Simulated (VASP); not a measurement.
Input:

```xyz
10
Lattice="2.5148 0.0000 0.0000 -1.2574 2.1779 0.0000 0.0000 0.0000 25.2223" Properties=species:S:1:pos:R:3 pbc="T T T"
C      0.0000     0.0000     8.7612
C      0.0000     1.4519     8.2478
C      1.2574     0.7260    10.8145
C      0.0000     0.0000    10.3012
C      0.0000     1.4519    12.8678
C      1.2574     0.7260    12.3545
C      0.0000     0.0000    14.9211
C      0.0000     1.4519    14.4078
C      1.2574     0.7260    16.9745
C      0.0000     0.0000    16.4611
```

These are PBEsol GGA, VASP's PBE PAW potentials (set 64) (plane waves; VASP) values and carry that method's errors. Numerical set-up: PREC = Normal, EDIFF = 1E-5, 450 eV cut-off, 13×13×1 Γ-centred mesh, first-order Methfessel-Paxton smearing of 0.10 eV, potentials C.

Question: The ions are relaxed. Give the cell that the relaxation ends in.

Answer: 
```xyz
10
Lattice="2.5148 0.0000 0.0000 -1.2574 2.1779 0.0000 0.0000 0.0000 25.2223" Properties=species:S:1:pos:R:3 pbc="T T T"
C      0.0000     0.0000     8.6299
C      0.0000     1.4519     8.3691
C      1.2574     0.7260    10.7976
C      0.0000     0.0000    10.3142
C      0.0000     1.4519    12.8652
C      1.2574     0.7260    12.3571
C      0.0000     0.0000    14.9081
C      0.0000     1.4519    14.4247
C      1.2574     0.7260    16.8532
C      0.0000     0.0000    16.5923
```

Question: How much energy does the relaxation gain?

Answer: The energy (σ→0) changes by -105.6 meV/atom, in 10 ionic steps.

The cell is a thin slab with vacuum, built from C (diamond): clean (111) face, without spin polarisation. The 1×1 surface cell holds it unreconstructed, so the relaxation can't reach the 2×1 reconstruction (π-bonded chains) that the clean face takes.
